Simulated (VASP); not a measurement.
Wanted: the native input for a VASP 6.6.1 run.

```
Task                   : single point
Functional             : LDA
Potentials or basis    : VASP PAW LDA potentials, release 64 (Cd, P, Hg)
Cutoff                 : 520 eV
k mesh                 : 3 × 3 × 2
Occupations            : fermi-dirac, width 0.1 eV
Spin                   : no spin polarisation
Dipole correction      : no
Further INCAR settings : ALGO = Normal; EDIFF = 1e-07; NBANDS = 60
```

The structure of Cd4Hg2P5 (a cell with a defect) lies in POSCAR:

```
Cd4Hg2P5
1.0
    3.9506190000      4.4579820000      0.0128220000
    3.9678130000     -4.4731660000     -0.0230220000
    1.2380830000     -0.0307980000     -7.1148870000
Cd P Hg
4 5 2
Direct
    0.1641879569      0.8415873205      0.0131556825
    0.8628681369      0.1342866542      0.5024068756
    0.6742280061      0.3687966103      0.9428487783
    0.3591866662      0.6293637058      0.4308514359
    0.1870569423      0.1018049389      0.6754364041
    0.0833057860      0.1831350361      0.1911253140
    0.0410619280      0.4504409745      0.9565258653
    0.3924183140      0.3479983264      0.2418500772
    0.3321537688      0.4182381073      0.7517059931
    0.5882477761      0.8600753832      0.9481471536
    0.8472421231      0.6217345355      0.4554305312
```

The cell was built by a generator and needn't be a form met in nature.

One way to write it, as run:

INCAR

```
  PREC = Accurate
  ENCUT = 520
  EDIFF = 1E-7
  ISMEAR = -1
  SIGMA = 0.1
  LREAL = False
  LASPH = True
  NELM = 60
  ALGO = Normal
  ISIF = 2
  LWAVE = False
  LCHARG = True
  LELF = True
  LVHAR = True
  NBANDS = 60
```

KPOINTS

```
regular mesh
0
Gamma
  3 3 2
```

Potentials or basis: VASP PAW LDA potentials, release 64 (Cd, P, Hg).

Command:

```sh
$ cat potpaw_LDA.64/Cd/POTCAR potpaw_LDA.64/P/POTCAR potpaw_LDA.64/Hg/POTCAR > POTCAR
$ mpirun -np 1 vasp_std > vasp.out
```

Results of the run:

| Property | Result |
| --- | --- |
| Pressure | 3.1 GPa |
| Largest force | 3.512 eV/Å |
| Band gap on the k mesh | none (metal or under the smearing width) |

Caveat: the k mesh is coarse (spacing up to 0.44 Å⁻¹), so the values aren't converged.

It took 3.2 min on 1 thread of Intel(R) Xeon(R) 6975P-C (Granite Rapids), with other jobs on the host, peak memory 0.32 GiB.
